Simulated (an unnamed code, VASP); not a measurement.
# Mo8CN (CN/Mo(110)) in two plane-wave programs, part 2 of 3

Aim: how closely do two programs agree when they are given the same cell, functional and k mesh? Of the first pair: The structure shown is the start of the unnamed-code relaxation below; VASP solves that cell, so the two are compared at the walk's first step.

VASP 6.6.1 and the unnamed code.

So far: The starting structure; the unnamed code: relaxation, PBE.

## Step 3: VASP: single point, PBE, start cell, pair 1

Level of this step: PBE, no spin polarisation; plane waves and PAW (Mo_sv, C, N) (VASP).

The same cell, functional, mesh and smearing now go to VASP, with its own data sets.

Lines of VASP's logs that name or quote its potential files are left out.

Input file INCAR:

```
SYSTEM = Mo8CN
PREC = Accurate
ENCUT = 520
EDIFF = 1E-06
NELM = 120
ISMEAR = -1
SIGMA = 0.1
LREAL = .FALSE.
ALGO = Normal
GGA = PE
NBANDS = 150
LASPH = .TRUE.
LORBIT = 11
LWAVE = .FALSE.
LCHARG = .FALSE.
ISIF = 2
LDIPOL = .TRUE.
IDIPOL = 3
DIPOL = 0.5 0.5 0.487
LVHAR = .TRUE.
GGA_COMPAT = .FALSE.
NELMDL = -8
KPAR = 4
```

Input file POSCAR:

```
Mo8CN
1.0
    4.4547727215     -3.1500000000      0.0000000000
    4.4547727215      3.1500000000      0.0000000000
    0.0000000000      0.0000000000     25.5382781114
Mo C N
16 2 2
Direct
    0.0000000156      0.0000000156      0.3132552620
    0.2500000157      0.2500000157      0.4004728101
    0.0000000156      0.0000000156      0.4876903974
    0.2500000157      0.2500000157      0.5749079455
    0.0000000156      0.5000000156      0.3132552620
    0.2500000156      0.7500000157      0.4004728101
    0.0000000156      0.5000000156      0.4876903974
    0.2500000156      0.7500000157      0.5749079455
    0.5000000156      0.0000000156      0.3132552620
    0.7500000157      0.2500000156      0.4004728101
    0.5000000156      0.0000000156      0.4876903974
    0.7500000157      0.2500000156      0.5749079455
    0.5000000157      0.5000000157      0.3132552620
    0.7500000156      0.7500000156      0.4004728101
    0.5000000157      0.5000000157      0.4876903974
    0.7500000156      0.7500000156      0.5749079455
    0.0000000156      0.0000000156      0.6405395825
    0.5000000157      0.5000000157      0.6405395825
    0.0000000156      0.0000000156      0.6867447337
    0.5000000157      0.5000000157      0.6867447337
```

Input file KPOINTS:

```
Automatic mesh
0
Gamma
6 6 1
0 0 0
```

Potentials, in the order of the species: Mo_sv, C and N (PBE family, release 64).

Started as:

```sh
mpirun -np 4 vasp_std
```

Numbers of over 12 decimals in the logs are rounded to 6 here.

What it wrote:

```text
[banner, memory and clock lines left out]
running    4 mpi-ranks, on    1 nodes
 distrk:  each k-point on    1 cores,    4 groups
 distr:  one band on    1 cores,    1 groups

 POSCAR found type information on POSCAR MoC N
 POSCAR found :  3 types and      20 ions
|                                                                             |
|               ----> ADVICE to this user running VASP <----                  |
|                                                                             |
|     You have a (more or less) 'large supercell' and for larger cells it     |
|     might be more efficient to use real-space projection operators.         |
|     Therefore, try LREAL= Auto in the INCAR file.                           |
|     Mind: For very accurate calculation, you might also keep the            |
|     reciprocal projection scheme (i.e. LREAL=.FALSE.).                      |
|                                                                             |

 LDA part: xc-table for (Slater+PW92), standard interpolation
 POSCAR, INCAR and KPOINTS ok, starting setup
 FFT: planning ... GRIDC
 FFT: planning ... GRID_SOFT
 FFT: planning ... GRID
 WAVECAR not read
 entering main loop
       N       E                     dE             d eps       ncg     rms          rms(c)
DAV:   1     0.267547215979E+04    0.26755E+04   -0.15114E+05  4788   0.148E+03
DAV:   2    -0.943888182967E+02   -0.27699E+04   -0.26866E+04  4406   0.451E+02
DAV:   3    -0.212288792652E+03   -0.11790E+03   -0.11328E+03  5280   0.816E+01
DAV:   4    -0.216580983100E+03   -0.42922E+01   -0.41685E+01  4952   0.121E+01
DAV:   5    -0.216786596637E+03   -0.20561E+00   -0.20379E+00  5320   0.217E+00
DAV:   6    -0.216796028916E+03   -0.94323E-02   -0.93834E-02  5088   0.387E-01
DAV:   7    -0.216796698044E+03   -0.66913E-03   -0.66736E-03  5256   0.845E-02
DAV:   8    -0.216796750789E+03   -0.52746E-04   -0.52646E-04  4472   0.187E-02    0.556E+01
DAV:   9    -0.291788983545E+03   -0.74992E+02   -0.27589E+02  5496   0.480E+01    0.633E+01
DAV:  10    -0.354338215749E+03   -0.62549E+02   -0.19040E+03  5810   0.603E+01    0.769E+01
DAV:  11    -0.227502970130E+03    0.12684E+03   -0.34533E+02  5248   0.370E+01    0.304E+01
DAV:  12    -0.206840573446E+03    0.20662E+02   -0.20561E+02  5600   0.260E+01    0.213E+01
DAV:  13    -0.200497614651E+03    0.63430E+01   -0.88606E+01  5192   0.169E+01    0.139E+01
DAV:  14    -0.200868285297E+03   -0.37067E+00   -0.87663E+00  5304   0.655E+00    0.122E+01
[...]
DAV:  30    -0.199215018515E+03    0.68053E-04   -0.22293E-04  4760   0.418E-02    0.646E-02
DAV:  31    -0.199215011420E+03    0.70947E-05   -0.11619E-04  4904   0.277E-02    0.421E-02
DAV:  32    -0.199215047750E+03   -0.36329E-04   -0.46578E-05  4536   0.183E-02    0.233E-02
DAV:  33    -0.199215110099E+03   -0.62350E-04   -0.15349E-05  4224   0.118E-02    0.180E-02
DAV:  34    -0.199215137642E+03   -0.27543E-04   -0.95973E-06  3992   0.894E-03    0.877E-03
DAV:  35    -0.199215149700E+03   -0.12058E-04   -0.26604E-06  3696   0.476E-03    0.448E-03
DAV:  36    -0.199215155102E+03   -0.54013E-05   -0.72373E-07  2824   0.237E-03    0.284E-03
DAV:  37    -0.199215155907E+03   -0.80527E-06   -0.25538E-07  2488   0.146E-03
   1 F= -.19921516E+03 E0= -.19896834E+03  d E =-.493629E+00
```

Parts of OUTCAR (step 3):

```text
ion  position               nearest neighbor table
   1  0.000  0.000  0.313-   6 2.73  10 2.73   9 2.73   5 2.73   5 2.73   9 2.73  14 3.15   2 3.15
                            13 3.15  13 3.15
   2  0.250  0.250  0.400-   5 2.73   9 2.73   6 2.73  10 2.73   6 2.73  10 2.73   7 2.73  11 2.73
                            13 3.15   1 3.15  14 3.15  14 3.15  15 3.15   3 3.15
   3  0.000  0.000  0.488-   8 2.73  12 2.73  11 2.73   7 2.73   7 2.73  11 2.73   6 2.73  10 2.73
                            16 3.15   4 3.15  15 3.15  15 3.15  14 3.15   2 3.15
   4  0.250  0.250  0.575-   7 2.73  11 2.73   8 2.73  12 2.73   8 2.73  12 2.73  15 3.15   3 3.15
                            16 3.15  16 3.15
   5  0.000  0.500  0.313-   2 2.73  14 2.73  13 2.73   1 2.73   1 2.73  13 2.73  10 3.15   6 3.15
                             9 3.15   9 3.15
   6  0.250  0.750  0.400-   1 2.73  13 2.73  14 2.73   2 2.73   2 2.73  14 2.73   3 2.73  15 2.73
                             9 3.15   5 3.15  10 3.15  10 3.15  11 3.15   7 3.15
   7  0.000  0.500  0.488-   4 2.73  16 2.73  15 2.73   3 2.73   3 2.73  15 2.73  14 2.73   2 2.73
                            12 3.15   8 3.15  11 3.15  11 3.15  10 3.15   6 3.15
   8  0.250  0.750  0.575-  17 2.30  18 2.30   3 2.73  15 2.73  16 2.73   4 2.73   4 2.73  16 2.73
                            11 3.15   7 3.15  12 3.15  12 3.15
   9  0.500  0.000  0.313-   2 2.73  14 2.73  13 2.73   1 2.73   1 2.73  13 2.73   6 3.15  10 3.15
                             5 3.15   5 3.15
  10  0.750  0.250  0.400-   1 2.73  13 2.73  14 2.73   2 2.73  14 2.73   2 2.73   3 2.73  15 2.73
                             5 3.15   9 3.15   6 3.15   6 3.15   7 3.15  11 3.15
  11  0.500  0.000  0.488-   4 2.73  16 2.73  15 2.73   3 2.73   3 2.73  15 2.73  14 2.73   2 2.73
                             8 3.15  12 3.15   7 3.15   7 3.15   6 3.15  10 3.15
  12  0.750  0.250  0.575-  17 2.30  18 2.30   3 2.73  15 2.73  16 2.73   4 2.73  16 2.73   4 2.73
                             7 3.15  11 3.15   8 3.15   8 3.15
  13  0.500  0.500  0.313-   6 2.73  10 2.73   9 2.73   5 2.73   9 2.73   5 2.73  14 3.15   2 3.15
                             1 3.15   1 3.15
  14  0.750  0.750  0.400-   5 2.73   9 2.73  10 2.73   6 2.73   6 2.73  10 2.73   7 2.73  11 2.73
                            13 3.15   1 3.15   2 3.15   2 3.15  15 3.15   3 3.15
  15  0.500  0.500  0.488-   8 2.73  12 2.73  11 2.73   7 2.73  11 2.73   7 2.73   6 2.73  10 2.73
                            16 3.15   4 3.15   3 3.15   3 3.15  14 3.15   2 3.15
  16  0.750  0.750  0.575-   7 2.73  11 2.73  12 2.73   8 2.73   8 2.73  12 2.73  15 3.15   3 3.15
                             4 3.15   4 3.15
  17  0.000  0.000  0.641-  19 1.18  12 2.30   8 2.30
  18  0.500  0.500  0.641-  20 1.18  12 2.30   8 2.30
  19  0.000  0.000  0.687-  17 1.18
  20  0.500  0.500  0.687-  18 1.18

  LATTYP: Found a base centered orthorhombic cell.
 ALAT       =     6.3000000000
 B/A-ratio  =     1.4142135624
 C/A-ratio  =     4.0536949383

 Subroutine GETGRP returns: Found  4 space group operations
 (whereof  4 operations were pure point group operations)

The static configuration has the point symmetry C_2v.

 Found     13 irreducible k-points:

   k-points           NKPTS =     13   k-points in BZ     NKDIM =     13   number of bands    NBANDS=    150

   dimension x,y,z NGX =    42 NGY =   42 NGZ =  192
   dimension x,y,z NGXF=    84 NGYF=   84 NGZF=  384

   ENCUT  =  520.0 eV  38.22 Ry    6.18 a.u.  10.14 10.14 47.48*2*pi/ulx,y,z

   NELECT =     242.0000    total number of electrons

 k-points in reciprocal lattice and weights: Automatic mesh
   0.00000000  0.00000000  0.00000000       0.028
   0.16666667  0.00000000  0.00000000       0.111
   0.33333333  0.00000000  0.00000000       0.111
   0.50000000  0.00000000  0.00000000       0.056
   0.16666667  0.16666667  0.00000000       0.056
   0.33333333  0.16666667  0.00000000       0.111
   0.50000000  0.16666667  0.00000000       0.111
  -0.33333333  0.16666667  0.00000000       0.111
  -0.16666667  0.16666667  0.00000000       0.056
   0.33333333  0.33333333  0.00000000       0.056
   0.50000000  0.33333333  0.00000000       0.111
  -0.33333333  0.33333333  0.00000000       0.056
   0.50000000  0.50000000  0.00000000       0.028

 dipolmoment           0.000000      0.000000      0.432604 electrons x Angstroem

 average (electrostatic) potential at core
       1 -80.6354       2 -80.8260       3 -80.8008       4 -80.8648       5 -80.6394
       6 -80.8511       7 -80.8620       8 -80.8839       9 -80.6394      10 -80.8511
      11 -80.8620      12 -80.8839      13 -80.6354      14 -80.8260      15 -80.8008
      16 -80.8648      17 -53.8966      18 -53.8966      19 -67.7062      20 -67.7062

 E-fermi :   1.0551

 k-point     1 :       0.0000    0.0000    0.0000
  band No.  band energies     occupation
    ...
    111       0.1150      1.99983
    112       0.1751      1.99970
    113       0.1778      1.99969
    114       0.2880      1.99907
    115       0.5918      1.98074
    116       1.3878      0.06937
    117       1.3967      0.06365
    118       1.4383      0.04243
    119       1.6475      0.00534
    120       1.7025      0.00308
    ...

 k-point     2 :       0.1667    0.0000    0.0000
  band No.  band energies     occupation
    ...
    112      -0.0328      1.99996
    113       0.0201      1.99994
    114       0.2269      1.99949
    115       0.2753      1.99918
    116       0.9646      1.42395
    117       1.2655      0.21758
    118       1.3101      0.14485
    119       1.3824      0.07307
    120       1.6069      0.00800
    121       1.6466      0.00538
    ...

 k-point     3 :       0.3333    0.0000    0.0000
  band No.  band energies     occupation
    ...
    117       0.5626      1.98558
    118       0.6045      1.97816
    119       0.6906      1.94912
    120       0.8630      1.74460
    121       1.0727      0.91237
    122       1.2659      0.21668
    123       1.5297      0.01722
    124       1.5307      0.01706
    125       1.6743      0.00409
    126       1.8925      0.00046
    ...

  Total      -11.7051987     -9.2271684     -5.3871640      0.0000000      0.0000000      0.0000000
  in kB      -26.1656579    -20.6262994    -12.0424005      0.0000000      0.0000000      0.0000000
  external PRESSURE =     -19.6114526 kB  Pullay stress =       0.0000000 kB

  energy-cutoff  :      520.00
  volume of cell :      716.73
      direct lattice vectors                 reciprocal lattice vectors
     4.454772722 -3.150000000  0.000000000     0.112239172 -0.158730159  0.000000000
     4.454772722  3.150000000  0.000000000     0.112239172  0.158730159  0.000000000
     0.000000000  0.000000000 25.538278111     0.000000000  0.000000000  0.039156908

 POSITION                                       TOTAL-FORCE (eV/Angst)
 -----------------------------------------------------------------------------------
      0.00000      0.00000      8.00000         0.000000      0.000000      0.438136
      2.22739      0.00000     10.22739        -0.000000      0.000000     -0.728824
      0.00000      0.00000     12.45477         0.000000      0.000000     -0.150071
      2.22739      0.00000     14.68216        -0.000000      0.000000      0.128812
      2.22739      1.57500      8.00000         0.000000      0.000000      0.552562
      4.45477      1.57500     10.22739        -0.000000      0.000000     -0.473261
      2.22739      1.57500     12.45477        -0.000000      0.000000      0.827007
      4.45477      1.57500     14.68216         0.000000      0.000000      0.157797
      2.22739     -1.57500      8.00000        -0.000000      0.000000      0.552562
      4.45477     -1.57500     10.22739         0.000000      0.000000     -0.473261
      2.22739     -1.57500     12.45477         0.000000      0.000000      0.827007
      4.45477     -1.57500     14.68216         0.000000      0.000000      0.157797
      4.45477      0.00000      8.00000        -0.000000      0.000000      0.438136
      6.68216      0.00000     10.22739         0.000000      0.000000     -0.728824
      4.45477      0.00000     12.45477        -0.000000      0.000000     -0.150071
      6.68216      0.00000     14.68216         0.000000      0.000000      0.128812
      0.00000      0.00000     16.35828        -0.000000      0.000000     -1.943830
      4.45477      0.00000     16.35828        -0.000000      0.000000     -1.943830
      0.00000      0.00000     17.53828         0.000000      0.000000      1.191672
      4.45477      0.00000     17.53828        -0.000000      0.000000      1.191672
 -----------------------------------------------------------------------------------
    total drift:                               -0.004201     -0.000000     -0.002530

  FREE ENERGIE OF THE ION-ELECTRON SYSTEM (eV)
  ---------------------------------------------------
  free  energy   TOTEN  =      -199.2151559068 eV

  energy  without entropy=     -198.7215272068  energy(sigma->0) =     -198.96834156

 vacuum level on the upper side and lower side of the slab         8.476         5.686

 total charge
# of ion       s       p       d       tot
------------------------------------------
    1        2.373   6.129   3.880  12.382
    2        2.379   6.202   3.912  12.493
    3        2.376   6.204   3.921  12.501
    4        2.351   6.131   3.887  12.369
    5        2.372   6.129   3.880  12.381
    6        2.379   6.203   3.905  12.487
    7        2.377   6.203   3.905  12.485
    8        2.338   6.183   3.921  12.443
    9        2.372   6.129   3.880  12.381
   10        2.379   6.203   3.905  12.487
   11        2.377   6.203   3.905  12.485
   12        2.338   6.183   3.921  12.443
   13        2.373   6.129   3.880  12.382
   14        2.379   6.202   3.912  12.493
   15        2.376   6.204   3.921  12.501
   16        2.351   6.131   3.887  12.369
   17        0.924   1.699   0.000   2.623
   18        0.924   1.699   0.000   2.623
   19        1.355   2.394   0.000   3.749
   20        1.355   2.394   0.000   3.749
--------------------------------------------------
tot         42.450 106.953  62.422 211.825

[... 3 further parts left out ...]
```

This run has no spin polarisation, so a moment on Mo, if there is one, isn't seen.

## Step 4: Differences

Known differences besides the potentials themselves: the cutoff is 420 eV in the unnamed code and 520 eV in VASP. Total energies have different zeros and are not compared.

Forces on 7 of the 20 atoms, those with the largest forces and the largest differences (eV/Å; atoms numbered as in POSCAR):

```
atom       unnamed x, y, z          VASP x, y, z
 Mo7   0.000, 0.000, 0.823   0.000, 0.000, 0.827
Mo11   0.000, 0.000, 0.823   0.000, 0.000, 0.827
Mo14  0.000, 0.000, -0.726  0.000, 0.000, -0.729
 C17  0.000, 0.000, -1.575  0.000, 0.000, -1.944
 C18  0.000, 0.000, -1.575  0.000, 0.000, -1.944
 N19   0.000, 0.000, 0.810   0.000, 0.000, 1.192
 N20   0.000, 0.000, 0.810   0.000, 0.000, 1.192
```

The forces differ by 97 meV/Å r.m.s., which is 19.8 % of the r.m.s. force of 0.490 eV/Å (both taken over all components). Where the cell holds vacuum, a pressure given here is an average over it and none of the material.

## Step 5: unnamed code: relaxation, PBE

This run makes the geometry at which the two programs are then compared.

The structure compared here is the end of the unnamed-code relaxation.

This is the run of step 2 again, met here at its other cell.

(Continued in part 3 of 3.)

[Lines on the potential files, build, host, timing and source positions are cut from VASP's logs without a mark.]

[Logs are printed without paths, hosts, clocks, repeated set-up lines and the standing remarks that a program may print on its own settings, such as how far it seeks lower states.]

[Hosts, paths, dates, database ids (printed as entryN), source tags and the programs' standing remarks are cut or masked in the printed files.]

[VASP runs that did not converge can be left out without a line of their own.]
